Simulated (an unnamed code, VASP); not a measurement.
**PtSe2 in two plane-wave programs**

Wanted: the spread between two codes on one cell, functional and k mesh. The cell is generated by rule, not measured, and may not be a known phase. The cell is taken from a series of runs on this material, whose earlier steps may have relaxed, scaled, displaced or heated it; both programs get it as it stands.

Program: the unnamed code. Level of theory: plane waves, with VASP 6.6.1 beside it; LDA. Results are calculated unless marked as measured.

The structure was built from a prototype and need not be the compound's stable phase.

**1. The starting structure**

The structure is monoclinic, space group Pm (No. 6). The conventional cell has a = 5.634 Å, b = 3.963 Å, c = 11.268 Å, α = 90.00°, β = 90.00°, γ = 90.00°. Pt has 6 Se at 2.37 to 2.59 Å nearest. Nearest to Pt lie 6 Se at 2.36 to 2.59 Å. Pt has 6 Se at 2.42 to 2.56 Å nearest. Nearest to Pt lie 6 Se at 2.40 to 2.56 Å. Nearest to Se lie 3 Pt at 2.37 to 2.51 Å. Se has 3 Pt at 2.52 to 2.59 Å nearest. Farther neighbours and most contacts between anions are not listed.

**2. VASP: single point, LDA, pair 1**

A single point takes one fixed geometry, so differences don't come from the geometry; what else differs is listed under the comparison.

Lines of VASP's logs that name or quote its potential files are left out.

INCAR

```
SYSTEM = PtSe2
PREC = Accurate
ENCUT = 500
EDIFF = 1E-06
NELM = 120
ISMEAR = 1
SIGMA = 0.2
LREAL = .FALSE.
ALGO = Normal
GGA = PW92
NBANDS = 56
LASPH = .TRUE.
LORBIT = 11
LWAVE = .FALSE.
LCHARG = .FALSE.
ISIF = 2
GGA_COMPAT = .FALSE.
KPAR = 2
```

POSCAR

```
PtSe2
1.0
    0.0000000000      0.0000000000      3.9630057640
    5.6340289577      0.0000000000      0.0000000000
    0.0000000000     11.2680579154      0.0000000000
Pt Se
4 8
Direct
    0.0000000000      0.0165349259      0.0074120243
    0.0000000000      0.9834650741      0.4925879757
    0.5000000000      0.5109355848      0.2450979629
    0.5000000000      0.4890644152      0.7549020371
    0.0000000000      0.2823499596      0.1703637547
    0.0000000000      0.3373928884      0.6395076692
    0.0000000000      0.6693263290      0.3544568407
    0.0000000000      0.7109308230      0.8356717354
    0.5000000000      0.7711160671      0.0743037285
    0.5000000000      0.8486267809      0.6158248475
    0.5000000000      0.2244400925      0.4217046229
    0.5000000000      0.1558170595      0.8881668010
```

KPOINTS

```
Automatic mesh
0
Gamma
10 6 4
0 0 0
```

The projector-augmented-wave data sets are Pt and Se (LDA family, release 64).

On the command line:

```bash
$ mpirun -np 2 vasp_std
```

Numbers of over 12 decimals in the logs are rounded to 6 here.

What it wrote:

```text
[banner, memory and clock lines left out]
running    2 mpi-ranks, on    1 nodes
 distrk:  each k-point on    1 cores,    2 groups
 distr:  one band on    1 cores,    1 groups

 POSCAR found type information on POSCAR PtSe
 POSCAR found :  2 types and      12 ions
|                                                                             |
|               ----> ADVICE to this user running VASP <----                  |
|                                                                             |
|     You enforced a specific xc type in the INCAR file but a different       |
|     [... a line on the potential file left out ...]
|     I HOPE YOU KNOW WHAT YOU ARE DOING!                                     |
|                                                                             |

 LDA part: xc-table for (Slater(with rela. corr.)+PW92), standard interpolation
 POSCAR, INCAR and KPOINTS ok, starting setup
 FFT: planning ... GRIDC
 FFT: planning ... GRID_SOFT
 FFT: planning ... GRID
 WAVECAR not read
 entering main loop
       N       E                     dE             d eps       ncg     rms          rms(c)
DAV:   1     0.505538996414E+03    0.50554E+03   -0.38946E+04  9416   0.136E+03
DAV:   2    -0.299286505133E+02   -0.53547E+03   -0.51588E+03 11056   0.261E+02
DAV:   3    -0.677704829023E+02   -0.37842E+02   -0.36525E+02 11144   0.662E+01
DAV:   4    -0.685816289384E+02   -0.81115E+00   -0.80650E+00 10896   0.104E+01
DAV:   5    -0.685989666634E+02   -0.17338E-01   -0.17327E-01 11256   0.140E+00    0.266E+01
DAV:   6    -0.662050195106E+02    0.23939E+01   -0.25680E+01 10504   0.279E+01    0.195E+01
DAV:   7    -0.649877418717E+02    0.12173E+01   -0.72894E+00 10264   0.155E+01    0.829E+00
DAV:   8    -0.649944130531E+02   -0.66712E-02   -0.21346E+00 10816   0.709E+00    0.386E+00
DAV:   9    -0.648098465162E+02    0.18457E+00   -0.81566E-01 10784   0.526E+00    0.122E+00
DAV:  10    -0.647966082489E+02    0.13238E-01   -0.85113E-02 10640   0.152E+00    0.396E-01
DAV:  11    -0.647963394556E+02    0.26879E-03   -0.68549E-03 10624   0.379E-01    0.226E-01
DAV:  12    -0.647962150834E+02    0.12437E-03   -0.75311E-04 10688   0.150E-01    0.138E-01
DAV:  13    -0.647961630271E+02    0.52056E-04   -0.42789E-04 10576   0.925E-02    0.334E-02
DAV:  14    -0.647961628108E+02    0.21635E-06   -0.85855E-05 10464   0.503E-02    0.146E-02
DAV:  15    -0.647961618097E+02    0.10011E-05   -0.11305E-05 10624   0.220E-02    0.956E-03
DAV:  16    -0.647961611838E+02    0.62583E-06   -0.18060E-06  6024   0.883E-03
   1 F= -.64796161E+02 E0= -.64795572E+02  d E =-.176844E-02
```

OUTCAR, selected parts (step 2):

```text
ion  position               nearest neighbor table
   1  0.000  0.017  0.007-   5 2.37  12 2.52  12 2.52   9 2.53   9 2.53   8 2.59
   2  0.000  0.983  0.493-   7 2.36  11 2.53  11 2.53  10 2.54  10 2.54   6 2.59
   3  0.500  0.511  0.245-   9 2.42   7 2.50   7 2.50   5 2.51   5 2.51  11 2.56
   4  0.500  0.489  0.755-  12 2.40   8 2.51   8 2.51   6 2.52   6 2.52  10 2.56
   5  0.000  0.282  0.170-   1 2.37   3 2.51   3 2.51
   6  0.000  0.337  0.640-   4 2.52   4 2.52   2 2.59
   7  0.000  0.669  0.354-   2 2.36   3 2.50   3 2.50
   8  0.000  0.711  0.836-   4 2.51   4 2.51   1 2.59
   9  0.500  0.771  0.074-   3 2.42   1 2.53   1 2.53
  10  0.500  0.849  0.616-   2 2.54   2 2.54   4 2.56
  11  0.500  0.224  0.422-   2 2.53   2 2.53   3 2.56
  12  0.500  0.156  0.888-   4 2.40   1 2.52   1 2.52

  LATTYP: Found a simple orthorhombic cell.
 ALAT       =     3.9630057640
 B/A-ratio  =     1.4216555042
 C/A-ratio  =     2.8433110085

 Subroutine GETGRP returns: Found  2 space group operations
 (whereof  2 operations were pure point group operations)

The static configuration has the point symmetry C_1h.

 Found     84 irreducible k-points:

   k-points           NKPTS =     84   k-points in BZ     NKDIM =     84   number of bands    NBANDS=     56

   dimension x,y,z NGX =    30 NGY =   42 NGZ =   84
   dimension x,y,z NGXF=    60 NGYF=   84 NGZF=  168

   ENCUT  =  500.0 eV  36.75 Ry    6.06 a.u.   7.23 10.27 20.54*2*pi/ulx,y,z

   NELECT =      88.0000    total number of electrons

 k-points in reciprocal lattice and weights: Automatic mesh
   0.00000000  0.00000000  0.00000000       0.004
   0.10000000  0.00000000  0.00000000       0.008
   0.20000000  0.00000000  0.00000000       0.008
   0.30000000  0.00000000  0.00000000       0.008
   0.40000000  0.00000000  0.00000000       0.008
   0.50000000  0.00000000  0.00000000       0.004
   0.00000000  0.16666667  0.00000000       0.008
   0.10000000  0.16666667  0.00000000       0.017
   0.20000000  0.16666667  0.00000000       0.017
[...]
0.40000000  0.50000000  0.50000000       0.008
   0.50000000  0.50000000  0.50000000       0.004

 average (electrostatic) potential at core
       1 -69.2014       2 -69.1631       3 -69.2407       4 -69.1824       5 -59.3581
       6 -59.2840       7 -59.4097       8 -59.2430       9 -59.3581      10 -59.3124
      11 -59.2764      12 -59.4208

 E-fermi :   5.5839

 k-point     1 :       0.0000    0.0000    0.0000
  band No.  band energies     occupation
    ...
     38       4.3135      2.00000
     39       4.5390      2.00000
     40       4.8565      2.00000
     41       5.0160      2.00045
     42       5.0767      2.00197
     43       5.8772     -0.05826
     44       5.9580     -0.02375
     45       6.0601     -0.00388
     46       7.1332     -0.00000
     47       7.3408     -0.00000
    ...

 k-point     2 :       0.1000    0.0000    0.0000
  band No.  band energies     occupation
    ...
     39       4.5442      2.00000
     40       4.7170      2.00000
     41       4.8040      2.00000
     42       5.2323      2.03217
     43       5.5900      0.94846
     44       5.7717     -0.03517
     45       5.9881     -0.01494
     46       7.1028     -0.00000
     47       7.2651     -0.00000
     48       7.2929     -0.00000
    ...

 k-point     3 :       0.2000    0.0000    0.0000
  band No.  band energies     occupation
    ...
     40       4.6977      2.00000
     41       4.9175      2.00003
     42       5.0482      2.00100
     43       5.3769      2.05680
     44       5.4642      1.83857
     45       5.7605     -0.01665
     46       6.6011     -0.00000
     47       6.6542     -0.00000
     48       6.8933     -0.00000
     49       6.9730     -0.00000
    ...

  Total       -0.3752581      0.0116027     -5.1450504      1.4715654      0.0000000      0.0000000
  in kB       -2.3897243      0.0738887    -32.7647886      9.3712455      0.0000000      0.0000000
  external PRESSURE =     -11.6935414 kB  Pullay stress =       0.0000000 kB

  energy-cutoff  :      500.00
  volume of cell :      251.59
      direct lattice vectors                 reciprocal lattice vectors
     0.000000000  0.000000000  3.963005764     0.000000000  0.000000000  0.252333723
     5.634028958  0.000000000  0.000000000     0.177492875  0.000000000  0.000000000
     0.000000000 11.268057915  0.000000000     0.000000000  0.088746438  0.000000000

 POSITION                                       TOTAL-FORCE (eV/Angst)
 -----------------------------------------------------------------------------------
      0.09316      0.08352      0.00000        -0.211608     -0.305247      0.000000
      5.54087      5.55051      0.00000         0.596257      0.567677      0.000000
      2.87863      2.76178      1.98150         0.181509     -0.200005      0.000000
      2.75540      8.50628      1.98150         0.163515     -0.194962      0.000000
      1.59077      1.91967      0.00000        -0.158260      0.618905      0.000000
      1.90088      7.20601      0.00000         0.232389     -0.191017      0.000000
      3.77100      3.99404      0.00000        -0.544628     -0.034341      0.000000
      4.00540      9.41640      0.00000         0.025431     -0.088307      0.000000
      4.34449      0.83726      1.98150        -0.008613     -0.362265      0.000000
      4.78119      6.93915      1.98150         0.200701     -0.034443      0.000000
      1.26450      4.75179      1.98150        -0.081490      0.146876      0.000000
      0.87788     10.00791      1.98150        -0.395203      0.077129      0.000000
 -----------------------------------------------------------------------------------
    total drift:                               -0.000045      0.000044      0.000000

  FREE ENERGIE OF THE ION-ELECTRON SYSTEM (eV)
  ---------------------------------------------------
  free  energy   TOTEN  =       -64.7961611838 eV

  energy  without entropy=      -64.7943927453  energy(sigma->0) =      -64.79557170

 total charge
# of ion       s       p       d       tot
------------------------------------------
    1        0.664   0.649   8.084   9.396
    2        0.664   0.646   8.078   9.388
    3        0.666   0.659   8.089   9.413
    4        0.666   0.654   8.080   9.400
    5        1.485   2.240   0.080   3.805
    6        1.503   2.186   0.066   3.755
    7        1.482   2.245   0.084   3.811
    8        1.499   2.204   0.065   3.769
    9        1.492   2.216   0.073   3.781
   10        1.506   2.178   0.065   3.748
   11        1.501   2.195   0.064   3.760
   12        1.492   2.217   0.077   3.786
--------------------------------------------------
tot         14.618  20.289  32.906  67.814

[... 3 further parts left out ...]
```

The run ends at a pressure of -1.17 GPa, with forces up to 0.82 eV/Å.

**3. The unnamed code: single point, LDA, pair 1**

The unnamed code runs on its default PAW (the set named soft_2) files.

The same cell, functional (in two slightly different forms), mesh and smearing now go to the unnamed code, which takes its cutoff from its data sets.

input.yaml

```yaml
crystal:
  lattice:
    - [0.0, 0.0, 3.963005764]
    - [5.6340289577, 0.0, 0.0]
    - [0.0, 11.2680579154, 0.0]
  atoms:
    - { symbol: Pt, position: [0.0, 0.0165349259, 0.0074120243] }
    - { symbol: Pt, position: [0.0, -0.0165349259, 0.4925879757] }
    - { symbol: Pt, position: [0.5, 0.5109355848, 0.2450979629] }
    - { symbol: Pt, position: [0.5, 0.4890644152, 0.7549020371] }
    - { symbol: Se, position: [0.0, 0.2823499596, 0.1703637547] }
    - { symbol: Se, position: [0.0, 0.3373928884, 0.6395076692] }
    - { symbol: Se, position: [0.0, 0.669326329, 0.3544568407] }
    - { symbol: Se, position: [0.0, 0.710930823, 0.8356717354] }
    - { symbol: Se, position: [0.5, 0.7711160671, 0.0743037285] }
    - { symbol: Se, position: [0.5, 0.8486267809, 0.6158248475] }
    - { symbol: Se, position: [0.5, 0.2244400925, 0.4217046229] }
    - { symbol: Se, position: [0.5, 0.1558170595, 0.888166801] }
kpoints:
  mp_grid: { grid: [10, 6, 4] }
hamiltonian:
  xc: lda
scf:
  occupations: { method: methfessel_paxton, width: 0.2 }
output:
  forces: true
  stress: true
  eigenvalues: true
```

On the command line:

```bash
$ dft run input.yaml --threads 8 --pin off --max-ram 14336MiB --backend cpu --events-out ev --progress --plain --runs-dir out
```

What it wrote:

```text
Engine: dft, aarch64-unknown-linux-gnu
Pseudopotentials: kind: paw
Pseudopotential: Pt, paw, valence charge 18, recommended cutoff 420 eV (normal), Pt.paw
Pseudopotential: Se, paw, valence charge 16, recommended cutoff 420 eV (normal), Se.paw
Functional definition: SPW92
  exchange = slater_x
  correlation = pw_c
Crystal: 12 atoms, lattice volume = 251.590 Å³
Basis set: ecut = 420 eV, 4919 PW (Γ)
Bands: 120, of which v1, the nominal top of the filled ones, is band 100 counted from 1 (99 counted from 0)
Symmetry: 2 space group operations
Space group: Pm (ITA 6), of the structure as read, at distance tolerance 6.3e-5 Å
k-points: 84 of 240 (time reversal used)
Non-local potential: Pt, projectors of the file, l = 0: 3, l = 1: 2, l = 2: 2, l = 3: 1
Non-local potential: Se, projectors of the file, l = 0: 2, l = 1: 2, l = 2: 3, l = 3: 1
PAW form: soft (Blöchl's): semilocal exchange-correlation on the pseudo side does not see the compensation charge
PAW frozen core: Pt, regenerated for the run's functional, and the local potential with it (the file was generated under x = pbe(κ = 0.804, μ = 0.219515), c = pbe(β = 0.066725))
PAW frozen core: Se, regenerated for the run's functional, and the local potential with it (the file was generated under x = pbe(κ = 0.804, μ = 0.219515), c = pbe(β = 0.066725))
PAW one-centre angular grid: Pt, 590 points (default); XC on 64 Gauss nodes
PAW one-centre angular grid: Se, 590 points (default); XC on 64 Gauss nodes
Initial density: superposition of atomic densities (neutral atoms: chi_scale 0, normalization atom), corrected by the library's trained network
Initial wavefunctions: pseudopotential atomic-orbital guess
Functional: x = slater, c = lda
SCF iter   1: F=—  HF=-92047.556502 eV  |F-HF|=—  |Δ(HF+E_count)|=         —  Δρ=6.47e-3  dr2=5.66e-2  ethr=1.77e-3  ⟨swp⟩=5.2  Hψ=33859  notcnv=0  defer=34
preconditioner: auto → LDOS  [metal: Δε(μ)=0.004 eV  Ē_g=9.931 eV  σ=0.200 eV  W_gap=0.02  n_scr=78 (ndim 8)  ℏωp=22.0 eV  f_vac=0.056  D(μ)=7.30/eV (n_scr^D=54)  β→1.0]
SCF iter   2: F=—  HF=-92047.547933 eV  |F-HF|=—  |Δ(HF+E_count)|=   8.57e-3  S|Δr|=    0.00e0  Δρ=2.28e-3  dr2=1.57e-2  ethr=2.83e-5  ⟨swp⟩=2.0  Hψ=19681  notcnv=0  defer=36
SCF iter   3: F=—  HF=-92047.542349 eV  |F-HF|=—  |Δ(HF+E_count)|=   5.58e-3  S|Δr|=    0.00e0  Δρ=5.45e-4  dr2=1.20e-3  ethr=7.87e-6  ⟨swp⟩=2.0  Hψ=16301  notcnv=0  defer=36
SCF iter   4: F=—  HF=-92047.541981 eV  |F-HF|=—  |Δ(HF+E_count)|=   3.69e-4  S|Δr|=    0.00e0  Δρ=1.80e-4  dr2=1.46e-4  ethr=6.02e-7  ⟨swp⟩=2.0  Hψ=16182  notcnv=0  defer=36
SCF iter   5: F=—  HF=-92047.541937 eV  |F-HF|=—  |Δ(HF+E_count)|=   4.33e-5  S|Δr|=    0.00e0  Δρ=7.26e-5  dr2=2.60e-5  ethr=7.32e-8  ⟨swp⟩=2.0  Hψ=16845  notcnv=0  defer=36
SCF iter   6: F=—  HF=-92047.541822 eV  |F-HF|=—  |Δ(HF+E_count)|=   1.15e-4  S|Δr|=    0.00e0  Δρ=2.58e-5  dr2=2.93e-6  ethr=1.30e-8  ⟨swp⟩=2.0  Hψ=12170  notcnv=0  defer=36
SCF iter   7: F=—  HF=-92047.541822 eV  |F-HF|=—  |Δ(HF+E_count)|=   5.58e-7  S|Δr|=    0.00e0  Δρ=7.67e-6  dr2=3.12e-7  ethr=1.47e-9  ⟨swp⟩=2.0  Hψ=12322  notcnv=0  defer=36
SCF iter   8: F=-92047.541822 eV  HF=-92047.541822 eV  |F-HF|=1.77e-8  |Δ(HF+E_count)|=   5.03e-8  S|Δr|=    0.00e0  Δρ=2.51e-6  dr2=2.24e-8  ethr=5.00e-11  ⟨swp⟩=9.1  Hψ=41468  notcnv=0
SCF 1 converged in 8 iterations: F = -92047.541822 eV  dr2 = 2.24e-8
  greatest PAW one-centre occupation: 1.000 electrons in one spin orbital (limit 2), on the Se atom at site 6 (counted from 0), in its partial waves of l = 2
SCF converged after 8 iterations
Stability not checked: this state was not tested for a lower state beside it, because cold or Methfessel-Paxton smearing, or corrected tetrahedra, fill the levels in a way that the test cannot read (fill_not_monotonic; see scf.lower_state_search)
Free energy (F): -92047.541822 eV
Harris-Foulkes:  -92047.541822 eV  (|F-HF|=1.77e-8)
Internal energy: -92047.539901 eV  (E = F + TS)
E sigma→0 (E₀):  -92047.541342 eV
Entropy (-TS):   -0.001920 eV (-0.160 meV/atom)
Fermi energy:    11.842221 eV
Step filling:    the computed levels leave a gap of 0.0023 eV = 0.0 smearing widths at the electron count; against every level under it full and every level over it empty, smearing changes F+E_penalty+E_count by +0.114 meV and its σ→0 estimate by +0.594 meV
--- Per-component energies (eV) ---
  E_band       = -4047.021396
  E_kinetic    = 3504.552743
  E_local      = -27563.674956  (includes V_loc(G=0)·N_el)
  E_nonlocal   = -3875.540779
  E_hartree    = 12686.475028
  E_xc         = -1869.967485
  E_vxc        = -1998.488370  (∫ρ·V_xc dr)
  E_paw        = -51334.090490  (= ΣΔE_a)
  E_vpaw       = 513.186949  (= ΣTr[D̂ρ^β])
  E_aug_tail   = -0.004208  (compensation charges beyond the density's cutoff)
  E_ewald      = -23614.884132
  E_core_change = 19.594376  (= ΣΔE_core)
  E_smearing   = -0.001920  (= −TS)
  E_closure    = 0.000000  (closes the sum)
  Σ components = -92047.541822   (vs F -92047.541822, Δ=0.00e0)
--- Forces (eV/Å), atoms counted from 1 ---
  atom   1  Pt    -0.20314048    -0.29639822     0.00000000
  atom   2  Pt     0.58948179     0.55972871     0.00000000
  atom   3  Pt     0.18891587    -0.20963403     0.00000000
  atom   4  Pt     0.15857801    -0.18927387     0.00000000
  atom   5  Se    -0.16243879     0.61609388     0.00000000
  atom   6  Se     0.23895086    -0.18451352     0.00000000
  atom   7  Se    -0.54432024    -0.02716378     0.00000000
  atom   8  Se     0.01959540    -0.09758076     0.00000000
  atom   9  Se    -0.00721937    -0.35773725     0.00000000
  atom  10  Se     0.20286287    -0.04001522     0.00000000
  atom  11  Se    -0.08725072     0.15121688     0.00000000
  atom  12  Se    -0.39399972     0.07526456     0.00000000
  max |Σ_I F_I| component: 1.55e-5 eV/Å
--- Stress (GPa, compression-positive) ---
       -0.460084       0.935414       0.000000
        0.935414      -0.225339       0.000000
        0.000000       0.000000      -3.581477
  P = ⅓ Tr σ = -1.4223 GPa (-14.223 kbar)
--- Band table (eV; the first three rows and the last of 84) ---
  k-point 0: bands = [... 96 lower, 11.2783, 11.3336, 12.1323, 12.2111, 12.3148, 13.3963, 13.5987, 13.8705, ... 16 higher]
  k-point 1: bands = [... 96 lower, 11.2956, 11.3016, 11.8033, 12.0832, 12.4227, 13.4083, 13.4434, 13.8629, ... 16 higher]
  k-point 2: bands = [... 96 lower, 11.2456, 11.4617, 11.5484, 11.8626, 12.5929, 13.2059, 13.4299, 13.7988, ... 16 higher]
  k-point 83: bands = [... 96 lower, 11.0934, 11.2552, 11.2895, 11.4347, 11.9575, 11.9651, 12.0872, 12.3715, ... 16 higher]
```

Elapsed: 59 s, on 8 threads of Arm Neoverse N1, shared host; peak memory 2.4 GiB.

Reading the cycles: dr2 is the Hartree energy of the density residual (eV), the measure of convergence; HF is the Harris–Foulkes estimate of the energy, which meets the free energy F at convergence.

The run ends at a pressure of -1.42 GPa, with forces up to 0.81 eV/Å.

**4. Side by side**

Known differences besides the potentials themselves: the data sets hold 200 valence electrons in the unnamed code (on its default PAW (the set named soft_2) files) and 88 in VASP; the cutoff is 420 eV in the unnamed code and 500 eV in VASP; VASP's log shows a relativistic correction to its local exchange, the unnamed code's none. Total energies have different zeros and are not compared.

The two programs side by side:

| quantity | unnamed code | VASP | difference |
| --- | --- | --- | --- |
| pressure (GPa) | -1.42 | -1.17 | -0.25 |

Forces on 9 of the 12 atoms, those with the largest forces and the largest differences (eV/Å; atoms numbered as in POSCAR):

| atom | unnamed code x, y, z | VASP x, y, z |
| --- | --- | --- |
| Pt1 | -0.203, -0.296, 0.000 | -0.212, -0.305, 0.000 |
| Pt2 | 0.589, 0.560, 0.000 | 0.596, 0.568, 0.000 |
| Pt3 | 0.189, -0.210, 0.000 | 0.182, -0.200, 0.000 |
| Se5 | -0.162, 0.616, 0.000 | -0.158, 0.619, 0.000 |
| Se6 | 0.239, -0.185, 0.000 | 0.232, -0.191, 0.000 |
| Se7 | -0.544, -0.027, 0.000 | -0.545, -0.034, 0.000 |
| Se8 | 0.020, -0.098, 0.000 | 0.025, -0.088, 0.000 |
| Se9 | -0.007, -0.358, 0.000 | -0.009, -0.362, 0.000 |
| Se12 | -0.394, 0.075, 0.000 | -0.395, 0.077, 0.000 |

The forces differ by 4.9 meV/Å r.m.s., which is 2.0 % of the r.m.s. force of 0.243 eV/Å (both taken over all components).

[end of part 1 of 2]

[Lines on the potential files, build, host, timing and source positions are cut from VASP's logs without a mark.]

[Logs are printed without paths, hosts, clocks, repeated set-up lines and the standing remarks that a program may print on its own settings, such as how far it seeks lower states.]

[Hosts, paths, dates, database ids (printed as entryN), source tags and the programs' standing remarks are cut or masked in the printed files.]

[VASP runs that did not converge can be left out without a line of their own.]
